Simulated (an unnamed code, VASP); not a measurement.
**BiH3 in two plane-wave programs**

Wanted: the spread between two codes on one cell, functional and k mesh. The cell is generated by rule, not measured, and may not be a known phase. The cell is taken from a series of runs on this material, whose earlier steps may have relaxed, scaled, displaced or heated it; both programs get it as it stands.

Main program and level: unnamed code; plane waves, with VASP 6.6.1 beside it; LDA.

The structure was built from a prototype and need not be the compound's stable phase.

**1. Starting point**

The structure is cubic, space group Pm-3m (No. 221). The conventional cell has a = 4.714 Å, b = 4.714 Å, c = 4.714 Å, α = 90.00°, β = 90.00°, γ = 90.00°. Nearest to Bi lie 6 H at 2.36 Å. Nearest to H lie 2 Bi at 2.36 Å. Farther neighbours are not listed.

Coordinates:

```xyz
4
Lattice="4.7142 0.0000 0.0000 0.0000 4.7142 0.0000 0.0000 0.0000 4.7142" Properties=species:S:1:pos:R:3 pbc="T T T"
Bi    0.0000    0.0000    0.0000
H     2.3571    0.0000    0.0000
H     0.0000    2.3571    0.0000
H     0.0000    0.0000    2.3571
```

**2. VASP: relaxation of cell and atoms, LDA**

The relaxed volume is the usual yardstick between codes: in a stiff, nearly cubic crystal its relative difference is about their pressure difference at one cell divided by the bulk modulus.

Lines of VASP's logs that name or quote its potential files are left out.

INCAR

```
SYSTEM = BiH3
PREC     = Accurate       ! precision mode
ENCUT    = 600            ! plane-wave cutoff, eV
EDIFF    = 1E-6           ! SCF threshold, eV
ISMEAR   = 0              ! smearing method
SIGMA    = 0.1            ! smearing width, eV
LREAL    = .FALSE.        ! projectors in reciprocal space
LASPH    = .TRUE.         ! aspherical terms in the spheres
NELM     = 60             ! most SCF steps
ALGO     = Normal         ! electronic algorithm
ISIF     = 3              ! what is computed and relaxed
LWAVE    = .FALSE.        ! write WAVECAR
LCHARG   = .FALSE.        ! write CHGCAR
IBRION   = 2              ! ionic algorithm
NSW      = 100            ! ionic steps
EDIFFG   = -0.003         ! ionic threshold
```

POSCAR

```
BiH3
1.0
    4.7142000000      0.0000000000      0.0000000000
    0.0000000000      4.7142000000      0.0000000000
    0.0000000000      0.0000000000      4.7142000000
Bi H
1 3
Direct
    0.0000000000      0.0000000000      0.0000000000
    0.5000000000      0.0000000000      0.0000000000
    0.0000000000      0.5000000000      0.0000000000
    0.0000000000      0.0000000000      0.5000000000
```

KPOINTS

```
Automatic mesh
0
G
  8 8 8
  0 0 0
```

The projector-augmented-wave data sets are Bi_d and H (LDA family, release 64).

The run is started by

```sh
$ mpirun -np 1 vasp_std > vasp.out
```

Numbers of over 12 decimals in the logs are rounded to 6 here.

The program printed:

```text
[banner, memory and clock lines left out]
POSCAR found type information on POSCAR BiH
 POSCAR found :  2 types and       4 ions
 LDA part: xc-table for (Slater(with rela. corr.)+CA(PZ))
 , standard interpolation
 POSCAR, INCAR and KPOINTS ok, starting setup
 FFT: planning ... GRIDC
 FFT: planning ... GRID_SOFT
 FFT: planning ... GRID
 WAVECAR not read
 entering main loop
N       E                     dE             d eps       ncg     rms          rms(c)
DAV:   1     0.121417270413E+03    0.12142E+03   -0.90224E+03   910   0.133E+03
DAV:   2    -0.369649901355E+01   -0.12511E+03   -0.12259E+03   975   0.309E+02
DAV:   3    -0.125003499196E+02   -0.88039E+01   -0.87518E+01  1170   0.993E+01
DAV:   4    -0.127151421379E+02   -0.21479E+00   -0.21466E+00  1040   0.186E+01
DAV:   5    -0.127231062768E+02   -0.79641E-02   -0.79639E-02  1318   0.311E+00    0.421E+00
DAV:   6    -0.120611681512E+02    0.66194E+00   -0.87548E-01  1259   0.735E+00    0.149E+00
DAV:   7    -0.119999365582E+02    0.61232E-01   -0.36677E-01   988   0.329E+00    0.406E-01
DAV:   8    -0.120013564453E+02   -0.14199E-02   -0.44489E-02  1065   0.249E+00    0.212E-01
DAV:   9    -0.119998329760E+02    0.15235E-02   -0.59079E-03  1192   0.693E-01    0.640E-02
DAV:  10    -0.119999545375E+02   -0.12156E-03   -0.65822E-04   953   0.279E-01    0.221E-02
DAV:  11    -0.119999818154E+02   -0.27278E-04   -0.66268E-05  1242   0.722E-02    0.870E-03
DAV:  12    -0.119999965042E+02   -0.14689E-04   -0.93142E-06   930   0.197E-02    0.332E-03
DAV:  13    -0.119999966532E+02   -0.14897E-06   -0.61044E-07   835   0.972E-03
   1 F= -.11999997E+02 E0= -.11998759E+02  d E =-.120000E+02
[... from here on, the cycles between the ionic steps are left out ...]
   2 F= -.12686734E+02 E0= -.12684563E+02  d E =-.686737E+00
   3 F= -.13018032E+02 E0= -.13016271E+02  d E =-.101804E+01
   4 F= -.13039662E+02 E0= -.13038182E+02  d E =-.103967E+01
   5 F= -.13041599E+02 E0= -.13040098E+02  d E =-.104160E+01
   6 F= -.13041599E+02 E0= -.13040098E+02  d E =-.230296E-06
   7 F= -.13041599E+02 E0= -.13040098E+02  d E =-.405712E-06
   8 F= -.13041599E+02 E0= -.13040098E+02  d E =-.324053E-08
   9 F= -.13041599E+02 E0= -.13040098E+02  d E =-.599493E-08
  10 F= -.13041599E+02 E0= -.13040098E+02  d E =-.996124E-08
  11 F= -.13041599E+02 E0= -.13040098E+02  d E =-.175189E-07
  12 F= -.13041599E+02 E0= -.13040098E+02  d E =-.329642E-07
  13 F= -.13041599E+02 E0= -.13040098E+02  d E =-.638856E-07
  14 F= -.13041599E+02 E0= -.13040099E+02  d E =-.125468E-06
  15 F= -.13041600E+02 E0= -.13040099E+02  d E =-.248768E-06
  16 F= -.13041600E+02 E0= -.13040099E+02  d E =-.494330E-06
  17 F= -.13041600E+02 E0= -.13040100E+02  d E =-.981251E-06
  18 F= -.13041601E+02 E0= -.13040101E+02  d E =-.193527E-05
       N       E                     dE             d eps       ncg     rms          rms(c)
DAV:   1    -0.130416067848E+02   -0.45719E-05   -0.10503E-04  1120   0.190E-01    0.107E-02
DAV:   2    -0.130416031456E+02    0.36392E-05   -0.65178E-06   765   0.511E-02    0.440E-03
DAV:   3    -0.130416024430E+02    0.70263E-06   -0.32486E-06   825   0.316E-02
  19 F= -.13041602E+02 E0= -.13040102E+02  d E =-.308492E-05
[... lines that VASP prints between these steps are left out, but for these:]
 ZBRENT: extrapolating
 ZBRENT: bracketing found
 ZBRENT: interpolating
 ZBRENT: accuracy reached
 ZBRENT: can't locate minimum, use default step
 ZBRENT: increasing intervall
 ZBRENT: increasing intervall
 ZBRENT: increasing intervall
 ZBRENT: increasing intervall
 ZBRENT: increasing intervall
 ZBRENT: increasing intervall
 ZBRENT: increasing intervall
 ZBRENT: increasing intervall
 ZBRENT: increasing intervall
 ZBRENT: increasing intervall
 reached required accuracy - stopping structural energy minimisation
```

From OUTCAR (step 2):

```text
 ion  position               nearest neighbor table
   1  0.000  0.000  0.000-   2 2.36   3 2.36   4 2.36   4 2.36   3 2.36   2 2.36
   2  0.500  0.000  0.000-   1 2.36   1 2.36
   3  0.000  0.500  0.000-   1 2.36   1 2.36
   4  0.000  0.000  0.500-   1 2.36   1 2.36

----------------------------------------------------------------------------------------

  volume of cell :     104.7669

  direct lattice vectors                    reciprocal lattice vectors
     4.714200000  0.000000000  0.000000000     0.212125069  0.000000000  0.000000000
     0.000000000  4.714200000  0.000000000     0.000000000  0.212125069  0.000000000
     0.000000000  0.000000000  4.714200000     0.000000000  0.000000000  0.212125069

 Following reciprocal coordinates:
            Coordinates               Weight
  0.000000  0.000000  0.000000      1.000000
  0.125000  0.000000  0.000000      6.000000
  0.250000  0.000000  0.000000      6.000000
  0.375000  0.000000  0.000000      6.000000
  0.500000  0.000000  0.000000      3.000000
  0.125000  0.125000  0.000000     12.000000
  0.250000  0.125000  0.000000     24.000000
  0.375000  0.125000  0.000000     24.000000
  0.500000  0.125000  0.000000     12.000000
  0.250000  0.250000  0.000000     12.000000
  0.375000  0.250000  0.000000     24.000000
  0.500000  0.250000  0.000000     12.000000
  0.375000  0.375000  0.000000     12.000000
  0.500000  0.375000  0.000000     12.000000
  0.500000  0.500000  0.000000      3.000000
  0.125000  0.125000  0.125000      8.000000
  0.250000  0.125000  0.125000     24.000000
  0.375000  0.125000  0.125000     24.000000
  0.500000  0.125000  0.125000     12.000000
  0.250000  0.250000  0.125000     24.000000
  0.375000  0.250000  0.125000     48.000000
  0.500000  0.250000  0.125000     24.000000
  0.375000  0.375000  0.125000     24.000000
  0.500000  0.375000  0.125000     24.000000
[...]
7      -2.7348      2.00000
      8      -2.3113      2.00000
      9       1.3527      2.00000
     10       2.1373      0.00000
     11       5.8910      0.00000
     12       6.1156      0.00000
     13       7.5245      0.00000

 k-point    11 :       0.3750    0.2500    0.0000
  band No.  band energies     occupation
      1     -21.3157      2.00000
      2     -21.2743      2.00000
      3     -21.2399      2.00000
      4     -21.2358      2.00000
      5     -21.2332      2.00000
      6     -10.0003      2.00000
      7      -3.6946      2.00000
      8      -2.3848      2.00000
      9       1.4749      2.00000
     10       2.3261      0.00000
     11       5.4127      0.00000
     12       6.5725      0.00000
     13       8.1509      0.00000

 k-point    12 :       0.5000    0.2500    0.0000
  band No.  band energies     occupation
      1     -21.3150      2.00000
      2     -21.2667      2.00000
      3     -21.2410      2.00000
      4     -21.2368      2.00000
      5     -21.2331      2.00000
      6      -9.8791      2.00000
      7      -4.1138      2.00000
      8      -2.3433      2.00000
      9       1.5370      1.99985
     10       2.4102      0.00000
     11       5.1285      0.00000
     12       6.7878      0.00000
     13       7.9241      0.00000

 k-point    13 :       0.3750    0.3750    0.0000
  band No.  band energies     occupation
      1     -21.3091      2.00000
      2     -21.2608      2.00000
      3     -21.2426      2.00000
      4     -21.2357      2.00000
      5     -21.2356      2.00000
      6      -9.7364      2.00000
      7      -3.6439      2.00000
      8      -3.4855      2.00000
      9       1.5680      1.99919
     10       2.5106      0.00000
     11       4.7763      0.00000
     12       7.6254      0.00000
     13       8.1050      0.00000

 [... further k-points ...]

------------------------ aborting loop because EDIFF is reached ----------------------------------------

  FORCE on cell =-STRESS in cart. coord.  units (eV):
  Direction    XX          YY          ZZ          XY          YZ          ZX
  --------------------------------------------------------------------------------------
  augment   131.16071   131.16071   131.16071     0.00000     0.00000    -0.00000
  -------------------------------------------------------------------------------------
  Total       -0.0092661     -0.0092661     -0.0092661     -0.0000000      0.0000000     -0.0000000
  in kB       -0.2092765     -0.2092765     -0.2092765     -0.0000000      0.0000000     -0.0000000
  external PRESSURE =      -0.2092765 kB  Pullay stress =       0.0000000 kB

 VOLUME and BASIS-vectors are now :
 -----------------------------------------------------------------------------
  energy-cutoff  :      600.00
  volume of cell :       70.94
      direct lattice vectors                 reciprocal lattice vectors
     4.139638763 -0.000000000  0.000000000     0.241566972 -0.000000000  0.000000000
     0.000000000  4.139638763  0.000000000     0.000000000  0.241566972  0.000000000
    -0.000000000 -0.000000000  4.139638763    -0.000000000 -0.000000000  0.241566972

 POSITION                                       TOTAL-FORCE (eV/Angst)
 -----------------------------------------------------------------------------------
      0.00000      4.13964      0.00000         0.000000      0.000000      0.000000
      2.06982     -0.00000      4.13964         0.000000      0.000000      0.000000
     -0.00000      2.06982      4.13964        -0.000000      0.000000      0.000000
      4.13964     -0.00000      2.06982         0.000000     -0.000000      0.000000
 -----------------------------------------------------------------------------------
    total drift:                               -0.000000     -0.000000     -0.000000

  FREE ENERGIE OF THE ION-ELECTRON SYSTEM (eV)
  ---------------------------------------------------
  free  energy   TOTEN  =       -13.0416024430 eV

  energy  without entropy=      -13.0386021738  energy(sigma->0) =      -13.04010231

 reached required accuracy - stopping structural energy minimisation

[... 11 further parts left out ...]
```

(Continued in part 2 of 2.)

[Lines on the potential files, build, host, timing and source positions are cut from VASP's logs without a mark.]

[Logs are printed without paths, hosts, clocks, repeated set-up lines and the standing remarks that a program may print on its own settings, such as how far it seeks lower states.]

[Hosts, paths, dates, database ids (printed as entryN), source tags and the programs' standing remarks are cut or masked in the printed files.]

[VASP runs that did not converge can be left out without a line of their own.]
